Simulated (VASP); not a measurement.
VASP runs on NiSb (NiAs type) share one base input (PBE GGA, plane waves, VASP's PBE PAW potentials (set 64)) and change the settings named in each case.

### INCAR
```
SYSTEM = NiSb
PREC = Accurate
ENCUT = 400
EDIFF = 1E-6
NELM = 100
ALGO = Normal
LREAL = .FALSE.
LASPH = .TRUE.
ISMEAR = 1
SIGMA = 0.1
GGA = PE
LMAXMIX = 4
LWAVE = .FALSE.
LCHARG = .FALSE.
ISIF = 2
```

### POSCAR
```
NiSb
1
    1.9621260000    -3.4300150000     0.0000000000
    1.9621260000     3.4300150000     0.0000000000
    0.0000000000     0.0000000000     5.0886950000
Ni Sb
2 2
Direct
  0.0000000000   0.0000000000   0.5000000000
  0.0000000000   0.0000000000   0.0000000000
  0.3333330000   0.6666670000   0.2500000000
  0.6897540000   0.3564200000   0.7500000000
```

File KPOINTS:
```
Automatic mesh
0
Gamma
8 8 6
0 0 0
```

POTCAR, in this order: Ni Sb (PBE.64 set). Program: vasp_std.

| change | E(σ→0) (eV/atom) | pressure (GPa) | largest force (eV/Å) | −TS (eV) |
|---|---|---|---|---|
| base run | -5.0636 | 3.77 | 0.709 | 0.0001 |
| ISMEAR = -1 | -5.0635 | 3.78 | 0.705 | -0.0701 |
| ISMEAR = -1, SIGMA = 0.02 | -5.0636 | 3.78 | 0.709 | -0.0027 |
| ISMEAR = 2 | -5.0636 | 3.79 | 0.711 | 0.0002 |
| ISMEAR = 0, SIGMA = 0.5 | [?] | [?] | [?] | [?] |
| ISMEAR = 0, SIGMA = 0.05 | -5.0636 | 3.78 | 0.709 | -0.0026 |
| SIGMA = 0.5 | -5.0630 | 3.63 | 0.707 | -0.0027 |
| ISMEAR = -5, SIGMA removed | -5.0627 | 3.51 | 0.699 | 0.0000 |
| ISMEAR = -4, SIGMA removed | [?] | [?] | [?] | 0.0000 |

**Question.** What belongs in the gaps?

**Answer.** 
- ISMEAR = 0, SIGMA = 0.5, E(σ→0) (eV/atom): -5.0634
- ISMEAR = 0, SIGMA = 0.5, pressure (GPa): 4.20
- ISMEAR = 0, SIGMA = 0.5, largest force (eV/Å): 0.708
- ISMEAR = 0, SIGMA = 0.5, −TS (eV): -0.2692
- ISMEAR = -4, SIGMA removed, E(σ→0) (eV/atom): -5.0341
- ISMEAR = -4, SIGMA removed, pressure (GPa): 3.87
- ISMEAR = -4, SIGMA removed, largest force (eV/Å): 0.689

Unless said otherwise, spin-orbit coupling is left out, though it shifts the bands of the heavy elements here.

Left out are runs that ran out of time, are held back, or changed the cell or the kind of run, fixed moments of cells without a moment, rows past the twelfth, gaps on odd meshes, pressures of charged cells and columns that move by less than the noise.

The compound is NiSb in the NiAs type structure. The cell was not relaxed at this level, it is distorted from the ideal structure. The run is not spin-polarised, so no magnetic state was tried.
